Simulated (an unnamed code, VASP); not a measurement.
# Ti (dimer Ti chain) in two plane-wave programs

Aim: how closely do two programs agree when they are given the same cell, functional and k mesh? Of the first pair: The structure shown is the start of the unnamed-code relaxation below; VASP solves that cell, so the two are compared at the walk's first step.

Main program and level: unnamed code; plane waves, with VASP 6.6.1 beside it; PBE.

### Step 1. The structure

The cell holds 2 atoms: 2 Ti. Its edges and angles: a = 7.500 Å, b = 7.500 Å, c = 6.080 Å, α = 90.0°, β = 90.0°, γ = 90.0°. Vacuum lies along a and b. The structure's axis is c.

### Step 2. The unnamed code: relaxation, PBE

The unnamed code runs on its default PAW (the set named soft_2) files.

The two programs are compared at the cell with which this relaxation starts, whose forces are those of its first step.

input.yaml reads:

```yaml
crystal:
  lattice:
    - [7.5, 0.0, 0.0]
    - [0.0, 7.5, 0.0]
    - [0.0, 0.0, 6.08]
  atoms:
    - { symbol: Ti, position: [0.5, 0.5, 0.0] }
    - { symbol: Ti, position: [0.5, 0.5, 0.45] }
kpoints:
  mp_grid: { grid: [1, 1, 14] }
scf:
  occupations: { method: fermi_dirac, width: 0.05 }
hamiltonian:
  xc: pbe
relax:
  cell: { fix: [a, b, alpha, beta, gamma] }
  max_steps: 60
```

Command:

```bash
$ dft run input.yaml --threads 4 --pin off --max-ram 8192MiB --backend cpu --events-out ev --progress --plain --runs-dir out
```

Numbers of over 12 decimals in the logs are rounded to 6 here.

Log:

```text
Engine: dft, x86_64-unknown-linux-gnu
Pseudopotentials: kind: paw
Pseudopotential: Ti, paw, valence charge 12, recommended cutoff 420 eV (normal), Ti.paw
Functional definition: PBE
  parameter kappa = 0.804
  parameter beta = 0.066725
  exchange = pbe_x(kappa = kappa, mu = beta*pi^2/3)
  correlation = pbe_c(beta = beta)
Crystal: 2 atoms, lattice volume = 342.000 Å³
Basis set: ecut = 420 eV, 6669 PW (Γ), exchange–correlation on 108×108×90 points (8 copies of the dense FFT grid, shifted against one another)
Bands: 16, of which v1, the nominal top of the filled ones, is band 12 counted from 1 (11 counted from 0)
Symmetry: 16 space group operations
Space group: P4/mmm (ITA 123), of the structure as read, at distance tolerance 7.0e-5 Å
k-points: 8 of 14
Non-local potential: Ti, projectors of the file, l = 0: 3, l = 1: 2, l = 2: 3, l = 3: 1
PAW form: soft (Blöchl's): semilocal exchange-correlation on the pseudo side does not see the compensation charge
PAW one-centre angular grid: Ti, 590 points (default); XC on 64 Gauss nodes
Initial density: superposition of atomic densities (neutral atoms: chi_scale 0, normalization atom), corrected by the library's trained network
Initial wavefunctions: pseudopotential atomic-orbital guess
Functional: x = pbe(κ = 0.804, μ = 0.219515), c = pbe(β = 0.066725)
SCF iter   1: F=—  HF=-4990.635530 eV  |F-HF|=—  |Δ(HF+E_count)|=         —  Δρ=7.44e-3  dr2=1.03e-1  ethr=1.77e-3  ⟨swp⟩=6.0  Hψ=628  notcnv=0
preconditioner: auto → LDOS  [metal: Δε(μ)=0.046 eV  Ē_g=0.938 eV  σ=0.050 eV  W_gap=0.22  n_scr=30 (ndim 8)  ℏωp=5.7 eV  f_vac=0.579  D(μ)=14.06/eV (n_scr^D=120)  β→1.0]
SCF iter   2: F=—  HF=-4990.736058 eV  |F-HF|=—  |Δ(HF+E_count)|=   1.01e-1  Δρ=1.83e-2  dr2=6.29e-1  ethr=4.31e-4  ⟨swp⟩=6.2  Hψ=1115  notcnv=0  recentre
automatic band count: the SCF goes on with 20 bands, as 16 were too few: the levels above may hold too much charge
SCF iter   3: F=—  HF=-4990.618380 eV  |F-HF|=—  |Δ(HF+E_count)|=   1.18e-1  Δρ=2.84e-3  dr2=2.18e-2  ethr=4.31e-4  ⟨swp⟩=3.1  Hψ=374  notcnv=0
SCF iter   4: F=—  HF=-4990.617110 eV  |F-HF|=—  |Δ(HF+E_count)|=   1.27e-3  Δρ=7.50e-4  dr2=1.77e-3  ethr=9.10e-5  ⟨swp⟩=2.2  Hψ=216  notcnv=0
SCF iter   5: F=—  HF=-4990.617720 eV  |F-HF|=—  |Δ(HF+E_count)|=   6.11e-4  Δρ=5.82e-4  dr2=5.87e-4  ethr=7.37e-6  ⟨swp⟩=2.5  Hψ=246  notcnv=0
SCF iter   6: F=—  HF=-4990.617919 eV  |F-HF|=—  |Δ(HF+E_count)|=   1.99e-4  Δρ=1.11e-4  dr2=8.07e-5  ethr=2.45e-6  ⟨swp⟩=2.0  Hψ=195  notcnv=0
SCF iter   7: F=—  HF=-4990.617755 eV  |F-HF|=—  |Δ(HF+E_count)|=   1.65e-4  Δρ=3.97e-5  dr2=5.04e-6  ethr=3.36e-7  ⟨swp⟩=2.1  Hψ=190  notcnv=0
SCF iter   8: F=—  HF=-4990.617758 eV  |F-HF|=—  |Δ(HF+E_count)|=   3.76e-6  Δρ=1.40e-5  dr2=5.51e-7  ethr=2.10e-8  ⟨swp⟩=3.0  Hψ=322  notcnv=0
SCF iter   9: F=—  HF=-4990.617759 eV  |F-HF|=—  |Δ(HF+E_count)|=   5.85e-7  Δρ=6.59e-6  dr2=1.80e-7  ethr=4.17e-10  ⟨swp⟩=5.0  Hψ=490  notcnv=0
SCF iter  10: F=-4990.617759 eV  HF=-4990.617759 eV  |F-HF|=3.76e-9  |Δ(HF+E_count)|=   3.02e-8  Δρ=1.89e-6  dr2=1.06e-8  ethr=4.17e-10  ⟨swp⟩=4.1  Hψ=448  notcnv=0
SCF 1 converged in 10 iterations: F = -4990.617759 eV  dr2 = 1.06e-8
  greatest PAW one-centre occupation: 0.999 electrons in one spin orbital (limit 2), on the Ti atom at site 1 (counted from 0), in its partial waves of l = 0
relax step   1: F+E_penalty+E_count = -4990.61775892 eV  Δ(F+E_penalty+E_count) = +0.000e0 eV  max|allowed force component| = 1.541e0 eV/Å  Δτ_max = 0.0000 Å  P = -1.666 GPa  Ω = 342.000 Å³  fix = [a, b, alpha, beta, gamma]  reactions: a -0.303, b -0.303 GPa  (10 SCF iters, dr2 threshold 1.00e-7 eV, accepted)
[...]
relax step   7: F+E_penalty+E_count = -4992.84748522 eV  Δ(F+E_penalty+E_count) = -1.687e-2 eV  max|allowed force component| = 1.270e0 eV/Å  Δτ_max = 0.0950 Å  P = -0.013 GPa  Ω = 280.073 Å³  energy of the carried Pulay correction = +7.304e-4 eV  fix = [a, b, alpha, beta, gamma]  reactions: a -0.384, b -0.384 GPa  (13 SCF iters, accepted)
[...]
relax step   8: F+E_penalty+E_count = -4992.88651133 eV  Δ(F+E_penalty+E_count) = -3.903e-2 eV  max|allowed force component| = 2.214e-2 eV/Å  Δτ_max = 0.0535 Å  P = -0.222 GPa  Ω = 273.784 Å³  energy of the carried Pulay correction = +8.128e-4 eV  fix = [a, b, alpha, beta, gamma]  reactions: a -0.390, b -0.390 GPa  (8 SCF iters, dr2 threshold 2.00e-7 eV, accepted)
[...]
relax step   9: F+E_penalty+E_count = -4992.88677142 eV  Δ(F+E_penalty+E_count) = -2.601e-4 eV  max|allowed force component| = 4.574e-4 eV/Å  Δτ_max = 0.0025 Å  P = -0.257 GPa  Ω = 274.615 Å³  energy of the carried Pulay correction = +8.018e-4 eV  fix = [a, b, alpha, beta, gamma]  reactions: a -0.390, b -0.390 GPa  (7 SCF iters, dr2 threshold 3.28e-8 eV, accepted)
[...]
relax step  10: F+E_penalty+E_count = -4992.88482713 eV  Δ(F+E_penalty+E_count) = +1.944e-3 eV  max|allowed force component| = 4.259e-3 eV/Å  Δτ_max = 0.0000 Å  P = -0.251 GPa  Ω = 274.615 Å³  fix = [a, b, alpha, beta, gamma]  reactions: a -0.384, b -0.384 GPa  stress off target by 1.31e-2 GPa on what of the cell is left free  SCF on the basis re-selected at this cell (its energy is not comparable with the rows above)  (9 SCF iters)
basis re-selected at this cell: Δ(F+E_penalty+E_count) = +1.944e-3 eV, ΔP = +0.006 GPa vs the last step (what re-selecting the basis moved, of the pressure what is left beyond the Pulay correction that the steps carried, after the strain that the cell walked since its last selection, with what the two solves' SCF thresholds leave and, on support functions, any second-order correction that the steps lacked; it is no measure of the basis error at this ecutwfc). The dense FFT grid was sized anew with the basis: this SCF ran on 54×54×36 points, the steps before it on 54×54×45, so part of this shift can come from that change (see relax.cell in the input reference). [rest of the remark cut]
SCF converged after 9 iterations
Free energy (F): -4992.884827 eV
Harris-Foulkes:  -4992.884827 eV  (|F-HF|=9.09e-13)
Internal energy: -4992.829708 eV  (E = F + TS)
E sigma→0 (E₀):  -4992.857268 eV
Entropy (-TS):   -0.055119 eV (-27.560 meV/atom)
Fermi energy:    -1.349337 eV
--- Per-component energies (eV) ---
  E_band       = -656.823916
  E_kinetic    = 550.360052
  E_local      = -5061.103594  (includes V_loc(G=0)·N_el)
  E_nonlocal   = 26.532218
  E_hartree    = 2208.365071
  E_xc         = -189.972369
  E_vxc        = -237.064340  (∫ρ·V_xc dr)
  E_paw        = -2101.853599  (= ΣΔE_a)
  E_vpaw       = -352.278629  (= ΣTr[D̂ρ^β])
  E_aug_tail   = 0.000255  (compensation charges beyond the density's cutoff)
  E_ewald      = -425.157743
  E_smearing   = -0.055119  (= −TS)
  E_closure    = -0.000000  (closes the sum)
  Σ components = -4992.884827   (vs F -4992.884827, Δ=0.00e0)
--- Forces (eV/Å), atoms counted from 1 ---
  atom   1  Ti     0.00000000     0.00000000    -0.00425875
  atom   2  Ti     0.00000000     0.00000000     0.00425875
  max |Σ_I F_I| component: 8.67e-19 eV/Å
--- Stress (GPa, compression-positive) ---
       -0.383744       0.000000       0.000000
        0.000000      -0.383744       0.000000
        0.000000       0.000000       0.013150
  P = ⅓ Tr σ = -0.2514 GPa (-2.514 kbar)
--- Relaxed structure (9 steps of the walk, 8 accepted, 1 SCFs on fresh bases) ---
  F+E_penalty+E_count = -4992.88482713 eV   max|allowed force component| = 4.259e-3 eV/Å   (the final SCF, on the basis selected at the relaxed cell)
  cell:  # Å, volume = 274.6147 Å³
    - [7.5, 0.0, 0.0]
    - [0.0, 7.5, 0.0]
    - [0.0, 0.0, 4.882039]
  atoms:
    - { symbol: Ti, position: [0.5, 0.5, 0.030158] }
    - { symbol: Ti, position: [0.5, 0.5, 0.419842] }
```

The job ended after 14 s (4 threads of AMD EPYC 9R14 (Zen 4), shared host).

Reading the cycles: dr2 is the Hartree energy of the density residual (eV), the measure of convergence; HF is the Harris–Foulkes estimate of the energy, which meets the free energy F at convergence.

### Step 3. VASP: single point, PBE, start cell, pair 1

The same cell, functional, mesh and smearing now go to VASP, with its own data sets.

Lines of VASP's logs that name or quote its potential files are left out.

INCAR reads:

```
SYSTEM = Ti
PREC = Accurate
ENCUT = 400
EDIFF = 1E-06
NELM = 120
ISMEAR = -1
SIGMA = 0.05
LREAL = .FALSE.
ALGO = Normal
GGA = PE
NBANDS = 18
LASPH = .TRUE.
LORBIT = 11
LWAVE = .FALSE.
LCHARG = .FALSE.
ISIF = 2
GGA_COMPAT = .FALSE.
KPAR = 2
```

POSCAR reads:

```
Ti
1.0
    7.5000000000      0.0000000000      0.0000000000
    0.0000000000      7.5000000000      0.0000000000
    0.0000000000      0.0000000000      6.0800000000
Ti
2
Direct
    0.5000000000      0.5000000000      0.0000000000
    0.5000000000      0.5000000000      0.4500000000
```

KPOINTS reads:

```
Automatic mesh
0
Gamma
1 1 14
0 0 0
```

The projector-augmented-wave data sets are Ti_sv (PBE family, release 64).

Command:

```bash
$ mpirun -np 2 vasp_std
```

Log:

```text
[banner, memory and clock lines left out]
running    2 mpi-ranks, on    1 nodes
 distrk:  each k-point on    1 cores,    2 groups
 distr:  one band on    1 cores,    1 groups

 POSCAR found type information on POSCAR Ti
 POSCAR found :  1 types and       2 ions
 LDA part: xc-table for (Slater+PW92), standard interpolation
 POSCAR, INCAR and KPOINTS ok, starting setup
 FFT: planning ... GRIDC
 FFT: planning ... GRID_SOFT
 FFT: planning ... GRID
 WAVECAR not read
 entering main loop
       N       E                     dE             d eps       ncg     rms          rms(c)
DAV:   1     0.146837710493E+03    0.14684E+03   -0.11125E+04   408   0.843E+02
DAV:   2     0.182764846247E+02   -0.12856E+03   -0.12713E+03   366   0.276E+02
DAV:   3    -0.628798699951E+01   -0.24564E+02   -0.24235E+02   572   0.819E+01
DAV:   4    -0.852273122763E+01   -0.22347E+01   -0.22177E+01   380   0.245E+01
DAV:   5    -0.869620726332E+01   -0.17348E+00   -0.17297E+00   512   0.544E+00    0.723E+00
DAV:   6    -0.709059341351E+01    0.16056E+01   -0.70221E+00   406   0.210E+01    0.383E+00
DAV:   7    -0.693190118713E+01    0.15869E+00   -0.11713E+00   480   0.646E+00    0.182E+00
DAV:   8    -0.693780219026E+01   -0.59010E-02   -0.70163E-02   416   0.170E+00    0.117E+00
DAV:   9    -0.695570005489E+01   -0.17898E-01   -0.11025E-01   496   0.173E+00    0.849E-01
DAV:  10    -0.695345606369E+01    0.22440E-02   -0.34420E-03   464   0.275E-01    0.719E-01
DAV:  11    -0.694836652449E+01    0.50895E-02   -0.94034E-03   432   0.507E-01    0.312E-01
DAV:  12    -0.694945653880E+01   -0.10900E-02   -0.33422E-03   440   0.374E-01    0.222E-01
DAV:  13    -0.695004758524E+01   -0.59105E-03   -0.69514E-04   496   0.205E-01    0.149E-01
DAV:  14    -0.695003575631E+01    0.11829E-04   -0.94541E-05   448   0.602E-02    0.124E-01
DAV:  15    -0.695029418108E+01   -0.25842E-03   -0.13665E-03   396   0.236E-01    0.689E-02
DAV:  16    -0.695092988417E+01   -0.63570E-03   -0.14959E-04   448   0.898E-02    0.444E-02
DAV:  17    -0.695088426668E+01    0.45617E-04   -0.32265E-05   334   0.456E-02    0.385E-02
DAV:  18    -0.695092531165E+01   -0.41045E-04   -0.29760E-05   464   0.397E-02    0.235E-02
DAV:  19    -0.695093136705E+01   -0.60554E-05   -0.90729E-06   368   0.218E-02    0.176E-02
DAV:  20    -0.695094777140E+01   -0.16404E-04   -0.73259E-06   336   0.171E-02    0.148E-02
DAV:  21    -0.695094895650E+01   -0.11851E-05   -0.38795E-06   320   0.979E-03    0.110E-02
DAV:  22    -0.695095442588E+01   -0.54694E-05   -0.34970E-06   332   0.104E-02    0.820E-03
DAV:  23    -0.695095655361E+01   -0.21277E-05   -0.19409E-06   284   0.752E-03    0.599E-03
DAV:  24    -0.695095725014E+01   -0.69654E-06   -0.14669E-06   258   0.732E-03
   1 F= -.69509573E+01 E0= -.68725648E+01  d E =-.156785E+00
```

From OUTCAR (step 3):

```text
ion  position               nearest neighbor table
   1  0.500  0.500  0.000-   2 2.74
   2  0.500  0.500  0.450-   1 2.74

  LATTYP: Found a simple tetragonal cell.
 ALAT       =     7.5000000000
 C/A-ratio  =     0.8106666667

 Subroutine GETGRP returns: Found 16 space group operations
 (whereof  8 operations were pure point group operations)

The static configuration has the point symmetry C_4v.
 The point group associated with its full space group is D_4h.

 Found      8 irreducible k-points:

   k-points           NKPTS =      8   k-points in BZ     NKDIM =      8   number of bands    NBANDS=     18

   dimension x,y,z NGX =    50 NGY =   50 NGZ =   40
   dimension x,y,z NGXF=   100 NGYF=  100 NGZF=   80

   ENCUT  =  400.0 eV  29.40 Ry    5.42 a.u.  12.23 12.23  9.91*2*pi/ulx,y,z

   NELECT =      24.0000    total number of electrons

 k-points in reciprocal lattice and weights: Automatic mesh
   0.00000000  0.00000000  0.00000000       0.071
   0.00000000  0.00000000  0.07142857       0.143
   0.00000000  0.00000000  0.14285714       0.143
   0.00000000  0.00000000  0.21428571       0.143
   0.00000000  0.00000000  0.28571429       0.143
   0.00000000  0.00000000  0.35714286       0.143
   0.00000000  0.00000000  0.42857143       0.143
   0.00000000  0.00000000  0.50000000       0.071

 average (electrostatic) potential at core
       1 -83.6017       2 -83.6017

 E-fermi :  -2.0384

 k-point     1 :       0.0000    0.0000    0.0000
  band No.  band energies     occupation
    ...
      9      -4.3020      2.00000
     10      -2.4014      1.99859
     11      -2.4014      1.99859
     12      -2.1403      1.76975
     13      -2.0601      1.21361
     14      -1.9577      0.33216
     15      -1.5560      0.00013
     16      -1.4880      0.00003
     17      -0.9479      0.00000
     18      -0.4852      0.00000

 k-point     2 :       0.0000    0.0000    0.0714
  band No.  band energies     occupation
    ...
      9      -4.2735      2.00000
     10      -2.3903      1.99825
     11      -2.3903      1.99825
     12      -2.1268      1.70863
     13      -2.0549      1.16432
     14      -1.9531      0.30774
     15      -1.5612      0.00014
     16      -1.4930      0.00004
     17      -1.0019      0.00000
     18      -0.6783      0.00000

 k-point     3 :       0.0000    0.0000    0.1429
  band No.  band energies     occupation
    ...
      9      -4.1896      2.00000
     10      -2.3575      1.99663
     11      -2.3575      1.99663
     12      -2.0876      1.45609
     13      -2.0401      1.01789
     14      -1.9399      0.24515
     15      -1.5767      0.00020
     16      -1.5073      0.00005
     17      -1.1752      0.00000
     18      -0.8630      0.00000

  Total       -0.8097791     -0.8097791     -9.4312945      0.0000000     -0.0000000      0.0000000
  in kB       -3.7935958     -3.7935958    -44.1830590      0.0000000     -0.0000000      0.0000000
  external PRESSURE =     -17.2567502 kB  Pullay stress =       0.0000000 kB

  energy-cutoff  :      400.00
  volume of cell :      342.00
      direct lattice vectors                 reciprocal lattice vectors
     7.500000000  0.000000000  0.000000000     0.133333333  0.000000000  0.000000000
     0.000000000  7.500000000  0.000000000     0.000000000  0.133333333  0.000000000
     0.000000000  0.000000000  6.080000000     0.000000000  0.000000000  0.164473684

 POSITION                                       TOTAL-FORCE (eV/Angst)
 -----------------------------------------------------------------------------------
      3.75000      3.75000      0.00000         0.000000     -0.000000      1.512411
      3.75000      3.75000      2.73600         0.000000      0.000000     -1.512411
 -----------------------------------------------------------------------------------
    total drift:                                0.000000     -0.000000     -0.000000

  FREE ENERGIE OF THE ION-ELECTRON SYSTEM (eV)
  ---------------------------------------------------
  free  energy   TOTEN  =        -6.9509572501 eV

  energy  without entropy=       -6.7941723541  energy(sigma->0) =       -6.87256480

 total charge
# of ion       s       p       d       tot
------------------------------------------
    1        2.222   5.951   1.906  10.079
    2        2.222   5.951   1.906  10.079
--------------------------------------------------
tot          4.444  11.901   3.812  20.157

[... 3 further parts left out ...]
```

### Step 4. Comparison

Known differences besides the potentials themselves: the cutoff is 420 eV in the unnamed code and 400 eV in VASP. Total energies have different zeros and are not compared.

Forces (eV/Å; atoms numbered as in POSCAR):

```tsv
atom	unnamed code x, y, z	VASP x, y, z
Ti1	0.000, 0.000, 1.541	0.000, 0.000, 1.512
Ti2	0.000, 0.000, -1.541	0.000, 0.000, -1.512
```

The forces differ by 16 meV/Å r.m.s., which is 1.9 % of the r.m.s. force of 0.873 eV/Å (both taken over all components).

### Step 5. The unnamed code: relaxation, PBE

This run makes the geometry at which the two programs are then compared. The cell compared in this pair holds 274.61 Å³, against 342.00 Å³ for the pair before.

The structure compared here is the end of the unnamed-code relaxation.

This is the run of step 2 again, met here at its other cell.

### Step 6. VASP: single point, PBE, cell relaxed in part, pair 2

The same cell, functional, mesh and smearing now go to VASP, with its own data sets.

Changes to INCAR since step 3:

```diff
@@ -2,3 +2,3 @@
 PREC = Accurate
-ENCUT = 400
+ENCUT = 500
 EDIFF = 1E-06
```

POSCAR reads:

```
Ti
1.0
    7.5000000000      0.0000000000      0.0000000000
    0.0000000000      7.5000000000      0.0000000000
    0.0000000000      0.0000000000      4.8820394075
Ti
2
Direct
    0.5000000000      0.5000000000      0.0301579568
    0.5000000000      0.5000000000      0.4198420432
```

KPOINTS is that of step 3.

Command:

```bash
$ mpirun -np 2 vasp_std
```

Log:

```text
[... set-up lines as in an earlier step ...]
 entering main loop
       N       E                     dE             d eps       ncg     rms          rms(c)
DAV:   1     0.175204250796E+03    0.17520E+03   -0.12359E+04   400   0.102E+03
DAV:   2     0.167065201464E+02   -0.15850E+03   -0.15615E+03   352   0.301E+02
DAV:   3    -0.833089088764E+01   -0.25037E+02   -0.24582E+02   570   0.934E+01
DAV:   4    -0.105035737931E+02   -0.21727E+01   -0.21364E+01   376   0.281E+01
[...]
DAV:  15    -0.907538586408E+01   -0.98424E-05   -0.96707E-06   328   0.243E-02    0.271E-03
DAV:  16    -0.907538715701E+01   -0.12929E-05   -0.30482E-06   334   0.111E-02    0.140E-03
DAV:  17    -0.907538749363E+01   -0.33662E-06   -0.46562E-07   254   0.647E-03
   1 F= -.90753875E+01 E0= -.90457919E+01  d E =-.591912E-01
```

Hardware: 2 MPI ranks of Intel Xeon Platinum 8488C (Sapphire Rapids), shared host.

OUTCAR, selected parts (step 6):

```text
  Total       -0.6732188     -0.6732188      1.8779197      0.0000000     -0.0000000      0.0000000
  in kB       -3.9277425     -3.9277425     10.9562971      0.0000000     -0.0000000      0.0000000
  external PRESSURE =       1.0336041 kB  Pullay stress =       0.0000000 kB

 POSITION                                       TOTAL-FORCE (eV/Angst)
 -----------------------------------------------------------------------------------
      3.75000      3.75000      0.14723         0.000000     -0.000000     -1.048909
      3.75000      3.75000      2.04969         0.000000      0.000000      1.048909
 -----------------------------------------------------------------------------------
    total drift:                                0.000000      0.000000      0.000038

  FREE ENERGIE OF THE ION-ELECTRON SYSTEM (eV)
  ---------------------------------------------------
  free  energy   TOTEN  =        -9.0753874936 eV

  energy  without entropy=       -9.0161962709  energy(sigma->0) =       -9.04579188

[... 1 part as in an earlier step ...]

[... 2 further parts left out ...]
[key lines of the parts left out:]
E-fermi :  -1.9852
```

### Step 7. Comparison

What differs besides the data sets and the points named for the pairs above, as far as they apply: the cutoff is 420 eV in the unnamed code and 500 eV in VASP; the unnamed code's pressure holds a Pulay correction, VASP's none. Total energies have different zeros and are not compared.

Both answers:

```tsv
quantity	unnamed code	VASP	difference
pressure (GPa)	-0.25	0.10	-0.35
```

Forces (eV/Å; atoms numbered as in POSCAR):

```tsv
atom	unnamed code x, y, z	VASP x, y, z
Ti1	0.000, 0.000, -0.004	0.000, 0.000, -1.049
Ti2	0.000, 0.000, 0.004	0.000, 0.000, 1.049
```

The forces differ by 603 meV/Å r.m.s., where the r.m.s. force is 0.002 eV/Å in the unnamed code and 0.606 eV/Å in VASP: the atoms lie near their places of rest in the unnamed code, so a percentage would say little (all taken over all components).

(Continued in part 2 of 2.)

[Lines on the potential files, build, host, timing and source positions are cut from VASP's logs without a mark.]

[Logs are printed without paths, hosts, clocks, repeated set-up lines and the standing remarks that a program may print on its own settings, such as how far it seeks lower states.]

[Hosts, paths, dates, database ids (printed as entryN), source tags and the programs' standing remarks are cut or masked in the printed files.]

[VASP runs that did not converge can be left out without a line of their own.]
